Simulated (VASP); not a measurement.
**VASP 6.6.1 run: SrZrO3**

INCAR

```
PREC = Accurate
ENCUT = 520
IBRION = -1
LASPH = .TRUE.
NELM = 87
ISMEAR = -1
SIGMA = 0.02
LWAVE = .FALSE.
ISIF = 2
GGA = PE
NBANDS = 28
LCHARG = .FALSE.
LREAL = .FALSE.
NSW = 0
EDIFF = 1E-7
```

KPOINTS

```
KPOINTS created by Atomic Simulation Environment
0
Gamma
2 2 2
0 0 0
```

POSCAR

```
Sr Zr O
 1.0000000000000000
     4.2720976226999996    0.0000000000000000    0.0000000000000000
     0.0000000000000000    4.2720976226999996    0.0000000000000000
     0.0000000000000000    0.0000000000000000    4.0953406196000000
 Sr  Zr  O
   1   1   3
Cartesian
  0.0000000000000000  0.0000000000000000  0.0000000000000000
  2.1360488113499998  2.1360488113499998  2.0476703097999995
  2.1360488113499998  2.1360488113499998  0.0000000000000000
  2.1360488113499998  0.0000000000000000  2.0476703097999995
  0.0000000000000000  2.1360488113499998  2.0476703097999995
```

The recommended PBE PAW datasets give the neutral cell 40 valence electrons.

Command

```
mpirun -np 1 vasp_std
```

**Question.** Predict the outcome of this run.

**Answer.** It converged. Results: gap between bands v and c on the k mesh 2.94 eV; least direct gap on the k mesh 3.23 eV; pressure -2.1 GPa. Band v is the last that the valence electrons fill when counted band by band, and c is the next.

OSZICAR

```
N       E                     dE             d eps       ncg     rms          rms(c)
DAV:   1     0.293745218390E+03    0.29375E+03   -0.21957E+04   336   0.140E+03
DAV:   2    -0.271664912302E+02   -0.32091E+03   -0.30827E+03   400   0.353E+02
DAV:   3    -0.480719974684E+02   -0.20906E+02   -0.20790E+02   536   0.805E+01
DAV:   4    -0.486126803260E+02   -0.54068E+00   -0.53962E+00   460   0.106E+01
DAV:   5    -0.486249651645E+02   -0.12285E-01   -0.12283E-01   484   0.128E+00    0.286E+01
DAV:   6    -0.406439214100E+02    0.79810E+01   -0.37400E+01   440   0.355E+01    0.135E+01
DAV:   7    -0.407206544173E+02   -0.76733E-01   -0.34251E+00   448   0.803E+00    0.102E+01
DAV:   8    -0.406961853200E+02    0.24469E-01   -0.54692E-01   380   0.467E+00    0.104E+00
DAV:   9    -0.406768460333E+02    0.19339E-01   -0.12182E-01   428   0.188E+00    0.553E-01
DAV:  10    -0.406780321764E+02   -0.11861E-02   -0.13044E-02   448   0.816E-01    0.202E-01
DAV:  11    -0.406781843067E+02   -0.15213E-03   -0.88245E-04   508   0.203E-01    0.575E-02
DAV:  12    -0.406782223775E+02   -0.38071E-04   -0.10117E-04   440   0.705E-02    0.305E-02
DAV:  13    -0.406782344847E+02   -0.12107E-04   -0.30726E-05   432   0.370E-02    0.941E-03
DAV:  14    -0.406782342461E+02    0.23858E-06   -0.12437E-06   528   0.785E-03    0.519E-03
DAV:  15    -0.406782339569E+02    0.28918E-06   -0.65386E-07   416   0.464E-03    0.182E-03
DAV:  16    -0.406782339355E+02    0.21391E-07   -0.10615E-07   352   0.200E-03
   1 F= -.40678234E+02 E0= -.40678234E+02  d E =-.389798E-10
```

These settings aren't sound, so the numbers aren't properties of the crystal.

On sound settings PBE gives a gap of 3.13 eV on its mesh and a pressure of -3.4 GPa for the intended cell.

The VASP run behind this (5 atoms in its input) took 12 s on one MPI rank of Intel Xeon Platinum 8488C. The host was shared with other jobs.
